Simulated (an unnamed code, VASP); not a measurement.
## Cross-check of Si14C13 (Si_C) between VASP and the unnamed code

Aim: how closely do two programs agree when they are given the same cell, functional and k mesh? The structure shown is the start of the unnamed-code relaxation below; VASP solves that cell, so the two are compared at the walk's first step.

Method: plane waves, with VASP 6.6.1 beside it; r2SCAN, in the unnamed code.

## (1) The starting structure

The cell holds 54 atoms: 28 Si and 26 C. Its edges and angles: a = 9.242 Å, b = 9.242 Å, c = 9.242 Å, α = 60.0°, β = 60.0°, γ = 60.0°. It derives from SiC (SiC (F-43m)). Nearest the centre at fractional (0.417, 0.417, 0.417): Si15 at 0.05 Å, Si14 at 1.88 Å, Si18 at 1.89 Å, Si24 at 1.89 Å, Si16 at 1.92 Å, C33 at 3.04 Å, C47 at 3.05 Å, C42 at 3.06 Å. The cell carries charge −2.

## (2) the unnamed code: relaxation, r2SCAN

The unnamed code runs on its default PAW (the set named soft_2) files.

The two programs are compared at the cell with which this relaxation starts, whose forces are those of its first step.

input.yaml reads:

```yaml
crystal:
  lattice:
    - [0.0, 6.53484224, 6.53484224]
    - [6.53484224, 0.0, 6.53484224]
    - [6.53484224, 6.53484224, 0.0]
  atoms:
    - { symbol: Si, position: [0.0, 0.0, 0.0] }
    - { symbol: C, position: [0.08333333, 0.08333333, 0.08333333] }
    - { symbol: Si, position: [0.0, 0.0, 0.33333333] }
    - { symbol: C, position: [0.08333333, 0.08333333, 0.41666667] }
    - { symbol: Si, position: [0.0, 0.0, 0.66666667] }
    - { symbol: C, position: [0.08333333, 0.08333333, 0.75] }
    - { symbol: Si, position: [0.0, 0.33333333, 0.0] }
    - { symbol: C, position: [0.08333333, 0.41666667, 0.08333333] }
    - { symbol: Si, position: [0.0, 0.33333333, 0.33333333] }
    - { symbol: C, position: [0.08333333, 0.41666667, 0.41666667] }
    - { symbol: Si, position: [0.0, 0.33333333, 0.66666667] }
    - { symbol: C, position: [0.08333333, 0.41666667, 0.75] }
    - { symbol: Si, position: [0.0, 0.66666667, 0.0] }
    - { symbol: C, position: [0.08333333, 0.75, 0.08333333] }
    - { symbol: Si, position: [0.0, 0.66666667, 0.33333333] }
    - { symbol: C, position: [0.08333333, 0.75, 0.41666667] }
    - { symbol: Si, position: [0.0, 0.66666667, 0.66666667] }
    - { symbol: C, position: [0.08333333, 0.75, 0.75] }
    - { symbol: Si, position: [0.33333333, 0.0, 0.0] }
    - { symbol: C, position: [0.41666667, 0.08333333, 0.08333333] }
    - { symbol: Si, position: [0.33333333, 0.0, 0.33333333] }
    - { symbol: C, position: [0.41666667, 0.08333333, 0.41666667] }
    - { symbol: Si, position: [0.33333333, 0.0, 0.66666667] }
    - { symbol: C, position: [0.41666667, 0.08333333, 0.75] }
    - { symbol: Si, position: [0.33333333, 0.33333333, 0.0] }
    - { symbol: C, position: [0.41666667, 0.41666667, 0.08333333] }
    - { symbol: Si, position: [0.33333333, 0.33333333, 0.33333333] }
    - { symbol: Si, position: [0.41666667, 0.41666667, 0.41666667] }
    - { symbol: Si, position: [0.33333333, 0.33333333, 0.66666667] }
    - { symbol: C, position: [0.41666667, 0.41666667, 0.75] }
    - { symbol: Si, position: [0.33333333, 0.66666667, 0.0] }
    - { symbol: C, position: [0.41666667, 0.75, 0.08333333] }
    - { symbol: Si, position: [0.33333333, 0.66666667, 0.33333333] }
    - { symbol: C, position: [0.41666667, 0.75, 0.41666667] }
    - { symbol: Si, position: [0.33333333, 0.66666667, 0.66666667] }
    - { symbol: C, position: [0.41666667, 0.75, 0.75] }
    - { symbol: Si, position: [0.66666667, 0.0, 0.0] }
    - { symbol: C, position: [0.75, 0.08333333, 0.08333333] }
    - { symbol: Si, position: [0.66666667, 0.0, 0.33333333] }
    - { symbol: C, position: [0.75, 0.08333333, 0.41666667] }
    - { symbol: Si, position: [0.66666667, 0.0, 0.66666667] }
    - { symbol: C, position: [0.75, 0.08333333, 0.75] }
    - { symbol: Si, position: [0.66666667, 0.33333333, 0.0] }
    - { symbol: C, position: [0.75, 0.41666667, 0.08333333] }
    - { symbol: Si, position: [0.66666667, 0.33333333, 0.33333333] }
    - { symbol: C, position: [0.75, 0.41666667, 0.41666667] }
    - { symbol: Si, position: [0.66666667, 0.33333333, 0.66666667] }
    - { symbol: C, position: [0.75, 0.41666667, 0.75] }
    - { symbol: Si, position: [0.66666667, 0.66666667, 0.0] }
    - { symbol: C, position: [0.75, 0.75, 0.08333333] }
    - { symbol: Si, position: [0.66666667, 0.66666667, 0.33333333] }
    - { symbol: C, position: [0.75, 0.75, 0.41666667] }
    - { symbol: Si, position: [0.66666667, 0.66666667, 0.66666667] }
    - { symbol: C, position: [0.75, 0.75, 0.75] }
  host:
    repeats: [3, 3, 3]
    atoms:
      - { symbol: Si, position: [0.0, 0.0, 0.0] }
      - { symbol: C, position: [0.25, 0.25, 0.25] }
total_charge: -2
basis:
  ecutwfc: 500
  xc_grid: 2
hamiltonian:
  xc: r2scan
kpoints:
  mp_grid: { grid: [2, 2, 2], shift: [0.5, 0.5, 0.5] }
magnetization:
  spin_polarized: true
  initial_magnetization: 2
  spin_locking: { lock_magnetization: hard }
scf:
  occupations: { method: fixed }
  max_iter: 100
output:
  forces: true
  charged_corrections:
    epsilon: 7.01
    static_epsilon: 10.34
    defect_position: [0.416667, 0.416667, 0.416667]
relax:
  f_tol: 0.02
  max_steps: 80
  random_displacement: { amplitude: 0.05, seed: 5668 }
checkpoint:
  write: "../qm2_M2.relax.run"
  compress: false
  write_wavefunctions: true
  write_every: 100000
```

Launch:

```bash
> dft run input.yaml --threads 4 --pin off --max-ram 7536MiB --backend cpu --events-out ev --progress --plain --runs-dir out
```

Numbers of over 12 decimals in the logs are rounded to 6 here.

Log:

```text
Warning: This run holds its total moment fixed (magnetization.spin_locking.lock_magnetization: hard) and mixes its density by anderson or broyden (scf.mixing.algorithm, typed or taken by auto). Slabs with a fixed moment have converged under broyden above another state at the same moment, at the default mixing steps and at smaller ones, and under scf.lower_state_search: standard, light or off a state that such a mixer [...]
Engine: dft, aarch64-unknown-linux-gnu
Pseudopotentials: kind: paw
Pseudopotential: Si, paw, valence charge 4, recommended cutoff 500 eV (meta_gga), Si.paw
Pseudopotential: C, paw, valence charge 4, recommended cutoff 500 eV (meta_gga), C.paw
Functional definition: r2SCAN
  parameter k0 = 0.174
  parameter k1 = 0.065
  parameter a1 = 4.9479
  exchange = r2scan_x(k0 = k0, k1 = k1, a1 = a1)
  correlation = r2scan_c
Crystal: 54 atoms, lattice volume = 558.130 Å³
Basis set: ecut = 500 eV, 14163 PW (Γ), exchange–correlation on 144×144×144 points (8 copies of the dense FFT grid, shifted against one another)
Bands: 164, of which v1, the nominal top of the filled ones, is band 109 counted from 1 (108 counted from 0)
Symmetry: 1 space group operations
k-points: 4 of 8 (time reversal used)
Non-local potential: Si, projectors of the file, l = 0: 2, l = 1: 2, l = 2: 2
Non-local potential: C, projectors of the file, l = 0: 2, l = 1: 2, l = 2: 1
PAW form: soft (Blöchl's): semilocal exchange-correlation on the pseudo side does not see the compensation charge
PAW frozen core: Si, regenerated for the run's functional (the file was generated under x = pbe(κ = 0.804, μ = 0.219515), c = pbe(β = 0.066725))
PAW frozen core: C, regenerated for the run's functional (the file was generated under x = pbe(κ = 0.804, μ = 0.219515), c = pbe(β = 0.066725))
PAW one-centre angular grid: Si, 302 points (default); XC on 160 Gauss nodes
PAW one-centre angular grid: C, 302 points (default); XC on 239 of its mesh's 2573 points in the sphere
Initial density: superposition of atomic densities (chi_scale 0.1, normalization cell)
Starting moments: Σ|m| = 2 μB on 54 of 54 sites
Initial wavefunctions: pseudopotential atomic-orbital guess
Functional: x = r2scan, c = r2scan; τ floored in thin density (d = 2e-4 eV/Å³)
SCF iter   1: F=—  HF=-24449.414716 eV  |F-HF|=—  |Δ(HF+E_count)|=         —  Δρ=7.05e-2 (↑6.88e-2 ↓7.05e-2)  dr2=1.32e2  dr2_τ=3.78e0  dr2_m=3.55e-2  M=2.000 μB ∫|m|=2.000 μB  β_m=1.20  ethr=3.10e-3  ⟨swp⟩=5.0  Hψ=4582  notcnv=0  defer=408
preconditioner: auto → Resta (q_TF=auto, 2.333 Å⁻¹)  ε∞=3.9  [insulator: Δε(μ)=0.066 eV  Ē_g=13.538 eV  n_scr=112 (ndim 8)  ℏωp=23.2 eV  f_vac=0.000  ε∞_Penn≈3.9]
spin=Collinear: Resta preconditioning applied to the charge; magnetization (m = ρ↑ − ρ↓) channel mixes plain (no charge-response kernel on spin).
SCF iter   2: F=—  HF=-24426.197801 eV  |F-HF|=—  |Δ(HF+E_count)|=    2.32e1  Δρ=4.12e-2 (↑4.09e-2 ↓4.12e-2)  dr2=4.48e1  dr2_τ=2.91e-1  dr2_m=1.59e-3  M=2.000 μB ∫|m|=2.036 μB  β_m=1.20  ethr=3.10e-3  ⟨swp⟩=3.0  Hψ=2311  notcnv=0  defer=420  κ⁻¹=1.0e0(r=1)
SCF iter   3: F=—  HF=-24417.882196 eV  |F-HF|=—  |Δ(HF+E_count)|=    8.32e0  Δρ=1.56e-2 (↑1.56e-2 ↓1.56e-2)  dr2=3.99e0  dr2_τ=1.56e-2  dr2_m=1.33e-3  M=2.000 μB ∫|m|=2.089 μB  β_m=1.20  ethr=3.10e-3  ⟨swp⟩=3.0  Hψ=2074  notcnv=0  defer=417  κ⁻¹=7.9e-2(r=2)
SCF iter   4: F=—  HF=-24418.215693 eV  |F-HF|=—  |Δ(HF+E_count)|=   3.33e-1  Δρ=1.01e-2 (↑1.01e-2 ↓1.01e-2)  dr2=1.31e0  dr2_τ=7.18e-3  dr2_m=2.13e-4  M=2.000 μB ∫|m|=2.062 μB  β_m=1.20  ethr=1.83e-3  ⟨swp⟩=3.0  Hψ=1958  notcnv=0  defer=421  κ⁻¹=3.6e-3(r=3)
SCF iter   5: F=—  HF=-24418.421611 eV  |F-HF|=—  |Δ(HF+E_count)|=   2.06e-1  Δρ=1.23e-3 (↑1.23e-3 ↓1.16e-3)  dr2=2.87e-2  dr2_τ=3.83e-4  dr2_m=5.59e-4  M=2.000 μB ∫|m|=2.032 μB  β_m=1.20  ethr=5.99e-4  ⟨swp⟩=2.5  Hψ=1710  notcnv=0  defer=416  κ⁻¹=1.3e-4(r=4)
SCF iter   6: F=—  HF=-24418.428971 eV  |F-HF|=—  |Δ(HF+E_count)|=   7.36e-3  Δρ=6.60e-4 (↑6.56e-4 ↓6.60e-4)  dr2=8.07e-3  dr2_τ=7.06e-5  dr2_m=2.66e-5  M=2.000 μB ∫|m|=2.045 μB  β_m=1.20  ethr=1.32e-5  ⟨swp⟩=3.0  Hψ=1820  notcnv=0  defer=424  κ⁻¹=3.8e-5(r=5)
SCF iter   7: F=—  HF=-24418.428751 eV  |F-HF|=—  |Δ(HF+E_count)|=   2.20e-4  Δρ=4.22e-4 (↑4.16e-4 ↓4.22e-4)  dr2=2.37e-3  dr2_τ=1.79e-5  dr2_m=5.65e-6  M=2.000 μB ∫|m|=2.046 μB  β_m=1.20  ethr=3.70e-6  ⟨swp⟩=2.5  Hψ=2094  notcnv=0  defer=424  κ⁻¹=1.7e-5(r=6)
[...]
k-point 2 ↑: bands = [... 105 lower, 9.0845, 9.7587, 9.9200, 11.4653, 12.6596, 12.8165, 13.1857, 13.3327, ... 51 higher]
  k-point 3 ↓: bands = [... 105 lower, 9.1333, 9.8207, 9.9520, 11.7019, 12.9107, 12.9877, 13.4248, 13.4966, ... 51 higher]
--- Relaxed structure (8 steps of the walk, 7 accepted, 0 SCFs on fresh bases) ---
  F+E_penalty+E_count = -24424.27309893 eV   max|allowed force component| = 1.178e-2 eV/Å
  atoms:
    - { symbol: Si, position: [-0.000463984, -0.000195307, 0.000525572] }
    - { symbol: C, position: [0.082886, 0.083504, 0.083940] }
    - { symbol: Si, position: [-0.00117806, 0.000274563, 0.334488] }
    - { symbol: C, position: [0.082292, 0.082870, 0.418010] }
    - { symbol: Si, position: [-0.000702975, -1.2118994395451488e-5, 0.667649] }
    - { symbol: C, position: [0.082976, 0.083983, 0.750273] }
    - { symbol: Si, position: [-0.000497918, 0.333896, 0.000617834] }
    - { symbol: C, position: [0.082224, 0.418002, 0.083209] }
    - { symbol: Si, position: [0.00120512, 0.333001, 0.333015] }
    - { symbol: C, position: [0.075783, 0.418101, 0.418325] }
    - { symbol: Si, position: [-0.000707568, 0.334091, 0.667272] }
    - { symbol: C, position: [0.076766, 0.417364, 0.755865] }
    - { symbol: Si, position: [-0.000665608, 0.667317, 0.000544172] }
    - { symbol: C, position: [0.083134, 0.749953, 0.084216] }
    - { symbol: Si, position: [-0.000814571, 0.667196, 0.334148] }
    - { symbol: C, position: [0.077003, 0.755542, 0.417408] }
    - { symbol: Si, position: [-0.00032731, 0.666908, 0.666931] }
    - { symbol: C, position: [0.083175, 0.749985, 0.750432] }
    - { symbol: Si, position: [0.333474, 7.21248467779878e-5, -5.561266209463955e-5] }
    - { symbol: C, position: [0.416880, 0.082836, 0.083392] }
    - { symbol: Si, position: [0.332257, 0.00202766, 0.333465] }
    - { symbol: C, position: [0.417416, 0.076623, 0.418469] }
    - { symbol: Si, position: [0.332843, 0.000204596, 0.667482] }
    - { symbol: C, position: [0.416706, 0.077747, 0.755525] }
    - { symbol: Si, position: [0.332061, 0.332964, 0.00227776] }
    - { symbol: C, position: [0.417194, 0.418164, 0.076880] }
    - { symbol: Si, position: [0.320557, 0.321211, 0.321600] }
    - { symbol: Si, position: [0.415462, 0.415369, 0.416359] }
    - { symbol: Si, position: [0.322121, 0.323250, 0.699027] }
    - { symbol: C, position: [0.416398, 0.417137, 0.756246] }
    - { symbol: Si, position: [0.333042, 0.667276, 0.000323224] }
    - { symbol: C, position: [0.416396, 0.755446, 0.078155] }
    - { symbol: Si, position: [0.322655, 0.697804, 0.323756] }
    - { symbol: C, position: [0.416303, 0.756085, 0.417295] }
    - { symbol: Si, position: [0.333187, 0.666856, 0.666978] }
    - { symbol: C, position: [0.415756, 0.750491, 0.750706] }
    - { symbol: Si, position: [0.666550, 6.428820194237517e-5, 0.000249102] }
    - { symbol: C, position: [0.749204, 0.083903, 0.084096] }
    - { symbol: Si, position: [0.666404, 0.000251586, 0.333991] }
    - { symbol: C, position: [0.754413, 0.077705, 0.417879] }
    - { symbol: Si, position: [0.666280, 0.000335155, 0.667389] }
    - { symbol: C, position: [0.749325, 0.084137, 0.750341] }
    - { symbol: Si, position: [0.666154, 0.334008, 0.000374192] }
    - { symbol: C, position: [0.754776, 0.417420, 0.077772] }
    - { symbol: Si, position: [0.698208, 0.323120, 0.323125] }
    - { symbol: C, position: [0.755139, 0.417147, 0.417521] }
    - { symbol: Si, position: [0.666101, 0.333993, 0.667268] }
    - { symbol: C, position: [0.749756, 0.416381, 0.750828] }
    - { symbol: Si, position: [0.665852, 0.667028, 0.000725369] }
    - { symbol: C, position: [0.749308, 0.750028, 0.084293] }
    - { symbol: Si, position: [0.666052, 0.666787, 0.334259] }
    - { symbol: C, position: [0.749604, 0.750549, 0.416790] }
    - { symbol: Si, position: [0.666184, 0.666391, 0.667155] }
    - { symbol: C, position: [0.749471, 0.750344, 0.750559] }
```

It took 7.8 min on 4 threads of Arm Neoverse V1, shared host; peak memory 3.3 GiB.

(Continued in part 2 of 2.)

[Lines on the potential files, build, host, timing and source positions are cut from VASP's logs without a mark.]

[Logs are printed without paths, hosts, clocks, repeated set-up lines and the standing remarks that a program may print on its own settings, such as how far it seeks lower states.]

[Hosts, paths, dates, database ids (printed as entryN), source tags and the programs' standing remarks are cut or masked in the printed files.]

[VASP runs that did not converge can be left out without a line of their own.]
